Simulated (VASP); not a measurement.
**LaAl2: convergence with the plane-wave cutoff and speed settings**

Aim: find what the plane-wave cutoff and speed settings change for LaAl2, and what they cost. The series runs use r2SCAN. The plane-wave cutoff tried: ENCUT = 140; ENCUT = 180; ENCUT = 220; ENCUT = 240; ENCUT = 280; ENCUT = 310; ENCUT = 380; ENCUT = 480. The speed settings tried: KPAR = 1, NCORE = 1; KPAR = 1, NCORE = 2; KPAR = 1, NCORE = 8; KPAR = 2, NCORE = 1; KPAR = 2, NCORE = 4; KPAR = 8, NCORE = 1; LREAL = Auto; NSIM = 1; NSIM = 8; ALGO = Fast; ISYM = 0; PREC = Normal; LPLANE = .FALSE.. The start is a computed cell from the Materials Project.

Calculated with VASP 6.6.1; r2SCAN; plane waves and PAW (La, Al).

**1. The structure**

Symmetry: Fd-3m, No. 227, cubic system. Conventional cell: a = 8.129 Å, b = 8.129 Å, c = 8.129 Å, α = 90.00°, β = 90.00°, γ = 90.00°. Nearest to La lie 12 Al at 3.37 Å and 4 La at 3.52 Å. Al has 6 Al at 2.87 Å and 6 La at 3.37 Å nearest. Farther neighbours are not listed.

As a file:

```cif
data_structure
_symmetry_space_group_name_H-M 'P 1'
_symmetry_Int_Tables_number 1
_cell_length_a 5.7480
_cell_length_b 5.7480
_cell_length_c 5.7480
_cell_angle_alpha 60.000
_cell_angle_beta 60.000
_cell_angle_gamma 60.000
_cell_volume 134.29
loop_
_atom_site_label
_atom_site_type_symbol
_atom_site_fract_x
_atom_site_fract_y
_atom_site_fract_z
_atom_site_occupancy
La1 La 0.00000 0.00000 0.00000 1
La2 La 0.25000 0.25000 0.25000 1
Al3 Al 0.62500 0.62500 0.62500 1
Al4 Al 0.12500 0.62500 0.62500 1
Al5 Al 0.62500 0.12500 0.62500 1
Al6 Al 0.62500 0.62500 0.12500 1
```

**2. Plane-wave cutoff: ENCUT = 140**

The basis grows with ENCUT, and energy and stress both move with it. r2SCAN adds the kinetic-energy density, costs more than a GGA and is run with LASPH.

The input, INCAR:

```
SYSTEM = LaAl2
PREC = Accurate
ENCUT = 140
EDIFF = 1E-06
NELM = 100
ISMEAR = -1
SIGMA = 0.05
LREAL = .FALSE.
ALGO = Normal
METAGGA = R2SCAN
LASPH = .TRUE.
NBANDS = 23
LORBIT = 11
LWAVE = .FALSE.
LCHARG = .FALSE.
KPAR = 8
ISIF = 2
```

The input, POSCAR:

```
LaAl2
1.0
    0.0000000000      4.0644642176      4.0644642176
    4.0644642176      0.0000000000      4.0644642176
    4.0644642176      4.0644642176      0.0000000000
La Al
2 4
Direct
    0.0000000000      0.0000000000      0.0000000000
    0.2500000000      0.2500000000      0.2500000000
    0.6250000000      0.6250000000      0.6250000000
    0.1250000000      0.6250000000      0.6250000000
    0.6250000000      0.1250000000      0.6250000000
    0.6250000000      0.6250000000      0.1250000000
```

The input, KPOINTS:

```
Automatic mesh
0
Gamma
6 6 6
0 0 0
```

PAW data sets: La and Al (PBE family, release 64).

Launch:

```bash
$ mpirun -np 8 vasp_std
```

The log of the run:

```text
[banner, memory and clock lines left out]
running    8 mpi-ranks, on    1 nodes
 distrk:  each k-point on    1 cores,    8 groups
 distr:  one band on    1 cores,    1 groups

 POSCAR found type information on POSCAR LaAl
 POSCAR found :  2 types and       6 ions
|                                                                             |
|           W    W    AA    RRRRR   N    N  II  N    N   GGGG   !!!           |
|           W    W   A  A   R    R  NN   N  II  NN   N  G    G  !!!           |
|           W    W  A    A  R    R  N N  N  II  N N  N  G       !!!           |
|           W WW W  AAAAAA  RRRRR   N  N N  II  N  N N  G  GGG   !            |
|           WW  WW  A    A  R   R   N   NN  II  N   NN  G    G                |
|           W    W  A    A  R    R  N    N  II  N    N   GGGG   !!!           |
|                                                                             |
|     For optimal performance we recommend to set                             |
|       NCORE = 2 up to number-of-cores-per-socket                            |
|     NCORE specifies how many cores store one orbital (NPAR=cpu/NCORE).      |
|     This setting can greatly improve the performance of VASP for DFT.       |
|     The default, NCORE=1 might be grossly inefficient on modern             |
|     multi-core architectures or massively parallel machines. Do your        |
|     Unfortunately you need to use the default for GW and RPA                |
|     calculations (for HF NCORE is supported but not extensively tested      |
|     yet).                                                                   |
|                                                                             |

|                                                                             |
|               ----> ADVICE to this user running VASP <----                  |
|                                                                             |
|     You enforced a specific xc type in the INCAR file but a different       |
|     [... a line on the potential file left out ...]
|     I HOPE YOU KNOW WHAT YOU ARE DOING!                                     |
|                                                                             |

 LDA part: xc-table for (None), standard interpolation
 POSCAR, INCAR and KPOINTS ok, starting setup
 FFT: planning ... GRIDC
 FFT: planning ... GRID_SOFT
 FFT: planning ... GRID
 WAVECAR not read
 entering main loop
       N       E                     dE             d eps       ncg     rms          rms(c)
DAV:   1     0.737200271039E+02    0.73720E+02   -0.60949E+03   736   0.480E+02
DAV:   2    -0.835905421970E+02   -0.15731E+03   -0.15390E+03  1142   0.191E+02
DAV:   3    -0.960258457743E+02   -0.12435E+02   -0.12110E+02  1080   0.576E+01
DAV:   4    -0.967903418885E+02   -0.76450E+00   -0.75742E+00  1226   0.120E+01
DAV:   5    -0.968078005667E+02   -0.17459E-01   -0.17454E-01  1080   0.155E+00    0.971E+00
DAV:   6    -0.892088605644E+02    0.75989E+01   -0.33080E+00   994   0.662E+00    0.487E+00
DAV:   7    -0.892178111686E+02   -0.89506E-02   -0.42323E-01   954   0.326E+00    0.248E+00
DAV:   8    -0.892381460984E+02   -0.20335E-01   -0.10908E-01  1026   0.177E+00    0.370E-01
DAV:   9    -0.892353632929E+02    0.27828E-02   -0.66898E-02   907   0.104E+00    0.190E-01
DAV:  10    -0.892341728498E+02    0.11904E-02   -0.63820E-03   967   0.361E-01    0.741E-02
DAV:  11    -0.892342319602E+02   -0.59110E-04   -0.32046E-03  1133   0.213E-01    0.379E-02
DAV:  12    -0.892341504613E+02    0.81499E-04   -0.73963E-04   980   0.107E-01    0.658E-03
DAV:  13    -0.892341559971E+02   -0.55358E-05   -0.30212E-05  1184   0.284E-02    0.797E-03
DAV:  14    -0.892341543994E+02    0.15978E-05   -0.11040E-06   714   0.565E-03    0.245E-03
DAV:  15    -0.892341534986E+02    0.90074E-06   -0.12891E-06   752   0.443E-03
   1 F= -.89234153E+02 E0= -.89216225E+02  d E =-.358561E-01
```

It took 8.8 s on 8 MPI ranks of Intel Xeon 6975P-C (Granite Rapids), shared host; peak memory 1.1 GiB; 62 s of CPU time.

The logs omit lines about the potential files and the build; timing stands in the text.

OUTCAR, selected parts (step 2):

```text
ion  position               nearest neighbor table
   1  0.000  0.000  0.000-   3 3.37   3 3.37   3 3.37   4 3.37   5 3.37   6 3.37   6 3.37   4 3.37
                             5 3.37   5 3.37   4 3.37   6 3.37   2 3.52   2 3.52   2 3.52   2 3.52
   2  0.250  0.250  0.250-   4 3.37   5 3.37   6 3.37   3 3.37   3 3.37   3 3.37   4 3.37   4 3.37
                             6 3.37   5 3.37   5 3.37   6 3.37   1 3.52   1 3.52   1 3.52   1 3.52
   3  0.625  0.625  0.625-   4 2.87   5 2.87   6 2.87   6 2.87   5 2.87   4 2.87   1 3.37   2 3.37
                             1 3.37   2 3.37   1 3.37   2 3.37
   4  0.125  0.625  0.625-   3 2.87   6 2.87   5 2.87   3 2.87   5 2.87   6 2.87   1 3.37   2 3.37
                             2 3.37   1 3.37   2 3.37   1 3.37
   5  0.625  0.125  0.625-   3 2.87   6 2.87   3 2.87   4 2.87   6 2.87   4 2.87   1 3.37   2 3.37
                             1 3.37   2 3.37   1 3.37   2 3.37
   6  0.625  0.625  0.125-   3 2.87   3 2.87   4 2.87   5 2.87   5 2.87   4 2.87   1 3.37   2 3.37
                             1 3.37   2 3.37   1 3.37   2 3.37

  LATTYP: Found a face centered cubic cell.
 ALAT       =     8.1289284352

 Subroutine GETGRP returns: Found 48 space group operations
 (whereof 24 operations were pure point group operations)

The static configuration has the point symmetry T_d .
 The point group associated with its full space group is O_h .

 Found     16 irreducible k-points:

   k-points           NKPTS =     16   k-points in BZ     NKDIM =     16   number of bands    NBANDS=     23

   dimension x,y,z NGX =    24 NGY =   24 NGZ =   24
   dimension x,y,z NGXF=    48 NGYF=   48 NGZF=   48

   ENCUT  =  140.0 eV  10.29 Ry    3.21 a.u.   5.55  5.55  5.55*2*pi/ulx,y,z

   NELECT =      34.0000    total number of electrons

 k-points in reciprocal lattice and weights: Automatic mesh
   0.00000000  0.00000000  0.00000000       0.005
   0.16666667  0.00000000  0.00000000       0.037
   0.33333333  0.00000000  0.00000000       0.037
   0.50000000  0.00000000  0.00000000       0.019
   0.16666667  0.16666667  0.00000000       0.028
   0.33333333  0.16666667  0.00000000       0.111
   0.50000000  0.16666667  0.00000000       0.111
  -0.33333333  0.16666667  0.00000000       0.111
  -0.16666667  0.16666667  0.00000000       0.056
[...]
-0.33333333  0.33333333  0.16666667       0.111
  -0.33333333  0.50000000  0.16666667       0.056

 average (electrostatic) potential at core
       1-101.9606       2-101.9606       3 -74.8262       4 -74.8263       5 -74.8263
       6 -74.8263

 E-fermi :   8.3113

 k-point     1 :       0.0000    0.0000    0.0000
  band No.  band energies     occupation
    ...
     14       5.7101      2.00000
     15       5.7101      2.00000
     16       6.0586      2.00000
     17       6.0586      2.00000
     18       6.0587      2.00000
     19      10.0114      0.00000
     20      10.8065      0.00000
     21      10.8065      0.00000
     22      10.8070      0.00000
     23      10.9479      0.00000

 k-point     2 :       0.1667    0.0000    0.0000
  band No.  band energies     occupation
    ...
     14       6.1128      2.00000
     15       6.1129      2.00000
     16       6.6007      2.00000
     17       6.6007      2.00000
     18       6.7441      2.00000
     19      10.3851      0.00000
     20      10.6278      0.00000
     21      10.6278      0.00000
     22      10.8788      0.00000
     23      10.9428      0.00000

 k-point     3 :       0.3333    0.0000    0.0000
  band No.  band energies     occupation
    ...
     13       5.1820      2.00000
     14       6.3469      2.00000
     15       6.3470      2.00000
     16       7.7615      1.99997
     17       7.7616      1.99997
     18       8.4054      0.26418
     19       9.4962      0.00000
     20      10.1608      0.00000
     21      10.1608      0.00000
     22      10.9914      0.00000
    ...

  Total       -8.3275584     -8.3275584     -8.3275584      0.0000000      0.0000000     -0.0000000
  in kB      -99.3546867    -99.3546867    -99.3546867      0.0000000      0.0000000     -0.0000000
  external PRESSURE =     -99.3546867 kB  Pullay stress =       0.0000000 kB

  energy-cutoff  :      140.00
  volume of cell :      134.29
      direct lattice vectors                 reciprocal lattice vectors
     0.000000000  4.064464218  4.064464218    -0.123017444  0.123017444  0.123017444
     4.064464218  0.000000000  4.064464218     0.123017444 -0.123017444  0.123017444
     4.064464218  4.064464218  0.000000000     0.123017444  0.123017444 -0.123017444

 POSITION                                       TOTAL-FORCE (eV/Angst)
 -----------------------------------------------------------------------------------
      0.00000      0.00000      0.00000         0.000000     -0.000000     -0.000000
      2.03223      2.03223      2.03223        -0.000000      0.000000     -0.000000
      5.08058      5.08058      5.08058         0.000000     -0.000000      0.000000
      5.08058      3.04835      3.04835         0.000000     -0.000000      0.000000
      3.04835      5.08058      3.04835        -0.000000     -0.000000      0.000000
      3.04835      3.04835      5.08058        -0.000000     -0.000000      0.000000
 -----------------------------------------------------------------------------------
    total drift:                               -0.000000     -0.000000      0.000000

  FREE ENERGIE OF THE ION-ELECTRON SYSTEM (eV)
  ---------------------------------------------------
  free  energy   TOTEN  =       -89.2341534986 eV

  energy  without entropy=      -89.1982974075  energy(sigma->0) =      -89.21622545

 total charge
# of ion       s       p       d       f       tot
--------------------------------------------------
    1        2.040   5.733   0.907   0.092   8.772
    2        2.040   5.733   0.907   0.092   8.772
    3        0.408   0.364   0.000   0.000   0.772
    4        0.408   0.364   0.000   0.000   0.772
    5        0.408   0.364   0.000   0.000   0.772
    6        0.408   0.364   0.000   0.000   0.772
--------------------------------------------------
tot          5.714  12.922   1.814   0.184  20.634

[... 3 further parts left out ...]
```

The k-mesh is coarse for a metal. The PAW data sets were made with PBE, which is usual practice but a small mismatch for other functionals.

Numbers from this step:

```
SCF cycles              : 15
electrons               : 34
bands                   : 23
irreducible k-points    : 16
symmetry operations     : 48
free energy (TOTEN)     : -89.2342 eV
energy at zero smearing : -89.2162 eV
Fermi energy            : 8.311 eV
pressure                : -9.935 GPa
metallic                : yes
```

The series starts at -14.8694 eV an atom and -9.94 GPa, after 15 cycles in 8.8 s.

**3. Plane-wave cutoff: ENCUT = 180**

INCAR, as its differences from that of step 2:

```diff
@@ -2,3 +2,3 @@
 PREC = Accurate
-ENCUT = 140
+ENCUT = 180
 EDIFF = 1E-06
```

POSCAR is that of step 2.

KPOINTS is that of step 2.

Launch:

```bash
$ mpirun -np 8 vasp_std
```

The log of the run:

```text
[banner, memory and clock lines left out]
running    8 mpi-ranks, on    1 nodes
[...]
[... a notice as in an earlier step ...]

 [... a notice as in an earlier step ...]

 LDA part: xc-table for (None), standard interpolation
 POSCAR, INCAR and KPOINTS ok, starting setup
[...]
entering main loop
       N       E                     dE             d eps       ncg     rms          rms(c)
DAV:   1     0.151252803544E+03    0.15125E+03   -0.65120E+03   736   0.631E+02
DAV:   2    -0.665030362030E+02   -0.21776E+03   -0.21426E+03  1096   0.240E+02
DAV:   3    -0.953172618876E+02   -0.28814E+02   -0.28194E+02  1176   0.946E+01
DAV:   4    -0.970048522254E+02   -0.16876E+01   -0.16682E+01  1392   0.225E+01
[...]
DAV:  13    -0.895132744150E+02    0.39624E-05   -0.72670E-05  1088   0.398E-02    0.360E-03
DAV:  14    -0.895132769731E+02   -0.25582E-05   -0.28524E-06   913   0.106E-02    0.277E-03
DAV:  15    -0.895132771800E+02   -0.20685E-06   -0.21727E-07   704   0.509E-03
   1 F= -.89513277E+02 E0= -.89495385E+02  d E =-.357852E-01
```

Elapsed: 12 s, on 8 MPI ranks; peak memory 1.3 GiB.

From OUTCAR (step 3):

```text
  Total       -1.0712892     -1.0712892     -1.0712892      0.0000000     -0.0000000     -0.0000000
  in kB      -12.7813693    -12.7813693    -12.7813693      0.0000000     -0.0000000     -0.0000000
  external PRESSURE =     -12.7813693 kB  Pullay stress =       0.0000000 kB

 POSITION                                       TOTAL-FORCE (eV/Angst)
 -----------------------------------------------------------------------------------
      0.00000      0.00000      0.00000         0.000000     -0.000000     -0.000000
      2.03223      2.03223      2.03223         0.000000      0.000000      0.000000
      5.08058      5.08058      5.08058        -0.000000      0.000000      0.000000
      5.08058      3.04835      3.04835         0.000000      0.000000      0.000000
      3.04835      5.08058      3.04835        -0.000000      0.000000      0.000000
      3.04835      3.04835      5.08058         0.000000      0.000000      0.000000
 -----------------------------------------------------------------------------------
    total drift:                                0.000000      0.000000     -0.000000

  FREE ENERGIE OF THE ION-ELECTRON SYSTEM (eV)
  ---------------------------------------------------
  free  energy   TOTEN  =       -89.5132771800 eV

  energy  without entropy=      -89.4774920058  energy(sigma->0) =      -89.49538459

[... 1 part as in an earlier step ...]

[... 2 further parts left out ...]
[key lines of the parts left out:]
E-fermi :   8.2683
```

Against the run before the energy moves by -46.53 meV an atom and the pressure by +8.66 GPa, after 15 cycles in 12 s.

**4. Plane-wave cutoff: ENCUT = 220**

INCAR, as its differences from that of step 3:

```diff
@@ -2,3 +2,3 @@
 PREC = Accurate
-ENCUT = 180
+ENCUT = 220
 EDIFF = 1E-06
```

POSCAR is that of step 3.

KPOINTS is that of step 3.

Launch:

```bash
$ mpirun -np 8 vasp_std
```

The log of the run:

```text
[... set-up lines as in an earlier step ...]
 entering main loop
       N       E                     dE             d eps       ncg     rms          rms(c)
DAV:   1     0.179478602076E+03    0.17948E+03   -0.70850E+03   736   0.799E+02
DAV:   2    -0.608445342207E+02   -0.24032E+03   -0.23644E+03  1192   0.263E+02
DAV:   3    -0.947161169767E+02   -0.33872E+02   -0.33083E+02  1280   0.120E+02
DAV:   4    -0.970036612496E+02   -0.22875E+01   -0.22438E+01  1424   0.318E+01
[...]
DAV:  12    -0.896002761016E+02   -0.64207E-04   -0.56397E-04  1232   0.183E-01    0.128E-02
DAV:  13    -0.896002732017E+02    0.28998E-05   -0.55151E-05  1328   0.482E-02    0.192E-02
DAV:  14    -0.896002725177E+02    0.68400E-06   -0.33747E-06   992   0.118E-02
   1 F= -.89600273E+02 E0= -.89582353E+02  d E =-.358381E-01
```

Wall time 12 s (8 MPI ranks); peak memory 1.3 GiB.

From OUTCAR (step 4):

```text
  Total       -0.2889329     -0.2889329     -0.2889329     -0.0000000     -0.0000000     -0.0000000
  in kB       -3.4472092     -3.4472092     -3.4472092     -0.0000000     -0.0000000     -0.0000000
  external PRESSURE =      -3.4472092 kB  Pullay stress =       0.0000000 kB

 POSITION                                       TOTAL-FORCE (eV/Angst)
 -----------------------------------------------------------------------------------
      0.00000      0.00000      0.00000        -0.000000     -0.000000     -0.000000
      2.03223      2.03223      2.03223         0.000000      0.000000      0.000000
      5.08058      5.08058      5.08058        -0.000000      0.000000     -0.000000
      5.08058      3.04835      3.04835         0.000000      0.000000     -0.000000
      3.04835      5.08058      3.04835        -0.000000      0.000000     -0.000000
      3.04835      3.04835      5.08058         0.000000      0.000000     -0.000000
 -----------------------------------------------------------------------------------
    total drift:                                0.000000      0.000000     -0.000000

  FREE ENERGIE OF THE ION-ELECTRON SYSTEM (eV)
  ---------------------------------------------------
  free  energy   TOTEN  =       -89.6002725177 eV

  energy  without entropy=      -89.5644344561  energy(sigma->0) =      -89.58235349

[... 1 part as in an earlier step ...]

[... 2 further parts left out ...]
[key lines of the parts left out:]
E-fermi :   8.2589
```

Against the run before the energy moves by -14.49 meV an atom and the pressure by +0.93 GPa, after 14 cycles in 12 s.

(Part 1 of 4 ends here.)

[Lines on the potential files, build, host, timing and source positions are cut from VASP's logs without a mark.]

[Logs are printed without paths, hosts, clocks, repeated set-up lines and the standing remarks that a program may print on its own settings, such as how far it seeks lower states.]

[Hosts, paths, dates, database ids (printed as entryN), source tags and the programs' standing remarks are cut or masked in the printed files.]

[A measured line is paired with the nearest computed mode of its activity, which favours agreement.]

[In band tables of VASP the shares of atoms and orbitals are scaled to a sum of 1 inside the atoms' spheres.]
